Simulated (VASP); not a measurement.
# RuSe (F-43m) in VASP: notebook, part 2 of 2

VASP 6.6.1. Earlier steps stand in the parts before.

### Step 4. Single point, PBE, collinear spin, zero start

Input file INCAR:

```
PREC = Accurate
ENCUT = 520
EDIFF = 1E-6
ISMEAR = 0
SIGMA = 0.05
LREAL = F
LASPH = T
NELM = 100
ALGO = Normal
ISIF = 2
LWAVE = F
LCHARG = F
ISPIN = 2
MAGMOM = 0 0
LORBIT = 11
LMAXMIX = 4
GGA = PE
```

Input file KPOINTS:

```
regular mesh
0
Gamma
  6 6 6
```

Input file POSCAR:

```
RuSe
1.0
    0.0000000000      2.9063344000      2.9063344000
    2.9063344000      0.0000000000      2.9063344000
    2.9063344000      2.9063344000      0.0000000000
Ru Se
1 1
Direct
    0.0000000000      0.0000000000      0.0000000000
    0.2500000000      0.2500000000      0.2500000000
```

Potentials or basis: VASP PAW PBE potentials, release 64 (Ru_pv, Se).

Launch:

```sh
> cat potpaw_PBE.64/Ru_pv/POTCAR potpaw_PBE.64/Se/POTCAR > POTCAR
> mpirun -np 1 vasp_std > vasp.out
```

OUTCAR:

```text
PREC = Accurate
   ENCUT = 520
   EDIFF = 1E-6
   ISMEAR = 0
   LREAL = F
   LASPH = T
   NELM = 100
   ISIF = 2
   ISPIN = 2
   LORBIT = 11
   GGA = PE

 ion  position               nearest neighbor table
   1  0.000  0.000  0.000-   2 2.52   2 2.52   2 2.52   2 2.52
   2  0.250  0.250  0.250-   1 2.52   1 2.52   1 2.52   1 2.52

  LATTYP: Found a face centered cubic cell.
 ALAT       =     5.8126688000

  Lattice vectors:

 A1 = (   0.0000000000,   2.9063344000,   2.9063344000)
 A2 = (   2.9063344000,   0.0000000000,   2.9063344000)
 A3 = (   2.9063344000,   2.9063344000,   0.0000000000)

Analysis of symmetry for initial positions (statically):
=====================================================================
 Subroutine PRICEL returns:
 Original cell was already a primitive cell.

 Routine SETGRP: Setting up the symmetry group for a
 face centered cubic supercell.

 Subroutine GETGRP returns: Found 24 space group operations
 (whereof 24 operations were pure point group operations)
 out of a pool of 48 trial point group operations.

The static configuration has the point symmetry T_d .

Analysis of symmetry for dynamics (positions and initial velocities):
=====================================================================
 Subroutine PRICEL returns:
 Original cell was already a primitive cell.

 Routine SETGRP: Setting up the symmetry group for a
 face centered cubic supercell.

 Subroutine GETGRP returns: Found 24 space group operations
 (whereof 24 operations were pure point group operations)
 out of a pool of 48 trial point group operations.

The dynamic configuration has the point symmetry T_d .

Analysis of structural, dynamic, and magnetic symmetry:
=====================================================================
 Subroutine PRICEL returns:
 Original cell was already a primitive cell.

 Routine SETGRP: Setting up the symmetry group for a
[... 418 lines left out ...]
      4      -8.9253      1.00000
      5      -0.4430      1.00000
      6       0.4563      1.00000
      7       0.9681      1.00000
      8       2.9442      1.00000
      9       3.2029      1.00000
     10       3.7379      1.00000
     11       4.2483      1.00000
     12       5.0609      0.00000
     13      10.1969      0.00000
     14      11.3956      0.00000
 Fermi energy:         4.6319484049

 spin component 2

 k-point     1 :       0.0000    0.0000    0.0000
  band No.  band energies     occupation
      1     -37.7254      1.00000
      2     -37.7254      1.00000
      3     -37.7254      1.00000
      4      -9.5931      1.00000
      5       0.1281      1.00000
      6       0.1281      1.00000
      7       0.1281      1.00000
      8       3.2718      1.00000
      9       3.2719      1.00000
     10       6.0503      0.00000
     11       7.2438      0.00000
     12       7.2438      0.00000
     13       7.2438      0.00000
     14      11.7021      0.00000
[... 241 lines left out ...]
      1     -37.7358      1.00000
      2     -37.7310      1.00000
      3     -37.7297      1.00000
      4      -8.9253      1.00000
      5      -0.4430      1.00000
      6       0.4563      1.00000
      7       0.9681      1.00000
      8       2.9442      1.00000
      9       3.2029      1.00000
     10       3.7379      1.00000
     11       4.2483      1.00000
     12       5.0609      0.00000
     13      10.1969      0.00000
     14      11.3956      0.00000

------------------------ aborting loop because EDIFF is reached ----------------------------------------

  FORCE on cell =-STRESS in cart. coord.  units (eV):
  Direction    XX          YY          ZZ          XY          YZ          ZX
  --------------------------------------------------------------------------------------
  -------------------------------------------------------------------------------------
  Total       -3.8851039     -3.8851039     -3.8851039      0.0000000     -0.0000000     -0.0000000
  in kB     -126.7787533   -126.7787533   -126.7787533      0.0000000     -0.0000000     -0.0000000
  external PRESSURE =    -126.7787533 kB  Pullay stress =       0.0000000 kB

 VOLUME and BASIS-vectors are now :
 -----------------------------------------------------------------------------
  energy-cutoff  :      520.00
  volume of cell :       49.10
      direct lattice vectors                 reciprocal lattice vectors
     0.000000000  2.906334400  2.906334400    -0.172038015  0.172038015  0.172038015
     2.906334400  0.000000000  2.906334400     0.172038015 -0.172038015  0.172038015
     2.906334400  2.906334400  0.000000000     0.172038015  0.172038015 -0.172038015

 POSITION                                       TOTAL-FORCE (eV/Angst)
 -----------------------------------------------------------------------------------
      0.00000      0.00000      0.00000         0.000000      0.000000      0.000000
      1.45317      1.45317      1.45317        -0.000000     -0.000000     -0.000000
 -----------------------------------------------------------------------------------
    total drift:                               -0.000000     -0.000000      0.000000

  FREE ENERGIE OF THE ION-ELECTRON SYSTEM (eV)
  ---------------------------------------------------
  free  energy   TOTEN  =       -12.0823533556 eV

  energy  without entropy=      -12.0806291995  energy(sigma->0) =      -12.08149128

 total charge

# of ion       s       p       d       tot
------------------------------------------
    1        0.265   6.122   6.085  12.471
    2        1.444   2.235   0.095   3.773
--------------------------------------------------
tot          1.709   8.357   6.179  16.245

 magnetization (x)

# of ion       s       p       d       tot
------------------------------------------
    1        0.000   0.000   0.000   0.000
    2        0.000  -0.000  -0.000  -0.000
--------------------------------------------------
tot          0.000  -0.000   0.000   0.000
```

OSZICAR:

```text
N       E                     dE             d eps       ncg     rms          rms(c)
DAV:   1     0.132368712885E+03    0.13237E+03   -0.11270E+04   984   0.131E+03
DAV:   2    -0.798672337822E+01   -0.14036E+03   -0.13692E+03  1028   0.317E+02
DAV:   3    -0.122294666608E+02   -0.42427E+01   -0.41872E+01  1132   0.556E+01
DAV:   4    -0.122746336877E+02   -0.45167E-01   -0.45159E-01  1020   0.567E+00
DAV:   5    -0.122757798533E+02   -0.11462E-02   -0.11461E-02  1186   0.798E-01    0.769E+00
DAV:   6    -0.121484888488E+02    0.12729E+00   -0.13646E+00   920   0.112E+01    0.352E+00
DAV:   7    -0.120908911352E+02    0.57598E-01   -0.26417E-01   920   0.520E+00    0.266E+00
DAV:   8    -0.120822571011E+02    0.86340E-02   -0.31016E-02  1028   0.186E+00    0.205E-01
DAV:   9    -0.120822340412E+02    0.23060E-04   -0.77973E-04  1028   0.232E-01    0.111E-01
DAV:  10    -0.120823285197E+02   -0.94478E-04   -0.25810E-04  1028   0.123E-01    0.283E-02
DAV:  11    -0.120823516306E+02   -0.23111E-04   -0.22481E-05  1058   0.361E-02    0.965E-03
DAV:  12    -0.120823528455E+02   -0.12149E-05   -0.14240E-06  1034   0.853E-03    0.451E-03
DAV:  13    -0.120823533556E+02   -0.51014E-06   -0.66673E-07   816   0.547E-03
   1 F= -.12082353E+02 E0= -.12081491E+02  d E =-.172416E-02  mag=    -0.0000
```

stdout:

```text
POSCAR found type information on POSCAR RuSe
 POSCAR found :  2 types and       2 ions
 scaLAPACK will be used
 LDA part: xc-table for (Slater+PW92), standard interpolation
 POSCAR, INCAR and KPOINTS ok, starting setup
 FFT: planning ... GRIDC
 FFT: planning ... GRID_SOFT
 FFT: planning ... GRID
 WAVECAR not read
 entering main loop
```

Wall time 21 s (1 thread of Intel Xeon Platinum 8488C (Sapphire Rapids), shared host); peak memory 0.2 GiB.

What came out:

```
Free energy                                           : -12.0824 eV
Pressure                                              : -12.7 GPa
Band gap on the k mesh                                : none (metal or under the smearing width)
Net moment                                            : 0.00 μB per cell
Valence electrons inside the program's atomic spheres : Ru 12.47; Se 3.77
```

Levels at points of the mesh, in eV from the Fermi level:
Spin up:
```csv
k point,band 8,band 9,band 10,band 11,band 12,band 13
"(0.00, 0.00, 0.00)",-1.36,-1.36,1.42,2.61,2.61,2.61
"(0.50, 0.00, 0.00)",-1.19,-1.19,-1.01,1.18,1.18,3.71
"(0.50, 0.50, 0.00)",-1.64,-0.94,-0.81,-0.32,-0.32,4.57
```
Spin down:
```tsv
k point	band 8	band 9	band 10	band 11	band 12	band 13
(0.00, 0.00, 0.00)	-1.36	-1.36	1.42	2.61	2.61	2.61
(0.50, 0.00, 0.00)	-1.19	-1.19	-1.01	1.18	1.18	3.71
(0.50, 0.50, 0.00)	-1.64	-0.94	-0.81	-0.32	-0.32	4.57
```

### Step 5. Single point, PBE, collinear spin, random start

Input file INCAR:

```
SYSTEM = RuSe
ALGO     = Normal         ! electronic algorithm
EDIFF    = 1E-6           ! SCF threshold, eV
ENCUT    = 520            ! plane-wave cutoff, eV
GGA      = PE             ! functional
ISIF     = 2              ! what is computed and relaxed
ISMEAR   = 0              ! smearing method
ISPIN    = 2              ! spin polarisation
LASPH    = .TRUE.         ! aspherical terms in the spheres
LCHARG   = .FALSE.        ! write CHGCAR
LMAXMIX  = 4              ! l up to which the mixer works
LORBIT   = 11             ! projections on sites
LREAL    = .FALSE.        ! projectors in reciprocal space
LWAVE    = .FALSE.        ! write WAVECAR
MAGMOM   = -0.91 0        ! initial moments
NELM     = 100            ! most SCF steps
PREC     = Accurate       ! precision mode
SIGMA    = 0.05           ! smearing width, eV
```

Input file KPOINTS:

```
k-points
0
G
  6 6 6
  0 0 0
```

POSCAR is that of step 4.

Launch:

```sh
> cat potpaw_PBE.64/Ru_pv/POTCAR potpaw_PBE.64/Se/POTCAR > POTCAR
> mpirun -np 1 vasp_std > vasp.out
```

Wall time 24 s (1 thread of Intel Xeon Platinum 8488C (Sapphire Rapids), shared host); peak memory 0.2 GiB.

The run converged. Its results:

```yaml
Free_energy: -12.0824 eV
Pressure: -12.7 GPa
Band_gap_on_the_k_mesh: none (metal or under the smearing width)
Net_moment: 0.00 μB per cell
Valence_electrons_inside_the_program's_atomic_spheres: Ru 12.47; Se 3.77
```

Levels at points of the mesh, in eV from the Fermi level:
Spin up:
```csv
k point,band 6,band 7,band 8,band 9,band 10,band 11,band 12,band 13,band 14
"(0.00, 0.00, 0.00)",-4.50,-4.50,-1.36,-1.36,1.42,2.61,2.61,2.61,7.07
"(0.50, 0.00, 0.00)",-4.20,-4.20,-1.19,-1.19,-1.01,1.18,1.18,3.71,7.80
"(0.50, 0.50, 0.00)",-3.68,-3.68,-1.64,-0.94,-0.81,-0.32,-0.32,4.57,6.10
```
Spin down:
```csv
k point,band 6,band 7,band 8,band 9,band 10,band 11,band 12,band 13,band 14
"(0.00, 0.00, 0.00)",-4.50,-4.50,-1.36,-1.36,1.42,2.61,2.61,2.61,7.07
"(0.50, 0.00, 0.00)",-4.20,-4.20,-1.19,-1.19,-1.01,1.18,1.18,3.71,7.80
"(0.50, 0.50, 0.00)",-3.68,-3.68,-1.64,-0.94,-0.81,-0.32,-0.32,4.57,6.10
```

### Step 6. Single point, PBE, collinear spin, ferromagnetic start

Input file INCAR:

```
PREC     = Accurate       # precision mode
ENCUT    = 520            # plane-wave cutoff, eV
EDIFF    = 1E-6           # SCF threshold, eV
ISMEAR   = 0              # smearing method
SIGMA    = 0.05           # smearing width, eV
LREAL    = False          # projectors in reciprocal space
LASPH    = True           # aspherical terms in the spheres
NELM     = 80             # most SCF steps
ALGO     = Fast           # electronic algorithm
ISIF     = 2              # what is computed and relaxed
LWAVE    = False          # write WAVECAR
LCHARG   = False          # write CHGCAR
ISPIN    = 2              # spin polarisation
MAGMOM   = 1 0            # initial moments
LORBIT   = 11             # projections on sites
NUPDOWN  = 2              # fixed moment
LMAXMIX  = 4              # l up to which the mixer works
GGA      = PE             # functional
```

Input file KPOINTS:

```
Automatic mesh
0
Gamma
  6 6 6
```

POSCAR is that of step 5.

Potentials or basis: VASP PAW PBE potentials, release 64 (Ru_pv, Se).

Launch:

```sh
> cat potpaw_PBE.64/Ru_pv/POTCAR potpaw_PBE.64/Se/POTCAR > POTCAR
> mpirun -np 1 vasp_std > vasp.out
```

Run time: 27 s. Hardware: 1 thread of Intel Xeon Platinum 8488C (Sapphire Rapids), shared host; peak memory 0.2 GiB.

The run converged. Its results:

| Property | Result |
| --- | --- |
| Free energy | -11.5946 eV |
| Pressure | -6.9 GPa |
| Net moment | 2.00 μB per cell |
| Site moments | Ru +1.60; Se +0.10 μB |
| Valence electrons inside the program's atomic spheres | Ru 12.44; Se 3.81 |

Caveat: the total moment is fixed, so each spin has its own Fermi level.

### Step 7. Overview

```csv
spin,fixed moment (μB),further INCAR settings,gap on the mesh (eV),pressure (GPa),moment (μB)
"collinear, ferromagnetic start",-,ALGO = Normal; EDIFF = 1e-06,none,-12.7,0.00
"collinear, zero start",-,ALGO = Normal; EDIFF = 1e-06,none,-12.7,0.00
"collinear, random start",-,ALGO = Normal; EDIFF = 1e-06,none,-12.7,0.00
"collinear, ferromagnetic start",2,ALGO = Fast; EDIFF = 1e-06,-,-6.9,2.00
```

Alike in all rows: task single point; level PBE; potentials or basis VASP PAW PBE potentials, release 64 (Ru_pv, Se); cell as given; k mesh 6 × 6 × 6; cutoff (eV) 520; smearing gaussian 0.05 eV.

Every run on the cell as given and a fine mesh finds a metal.

Caveats: the total moment is fixed, so each spin has its own Fermi level (some runs).

Absolute energies hang on the potentials; compare differences alone.
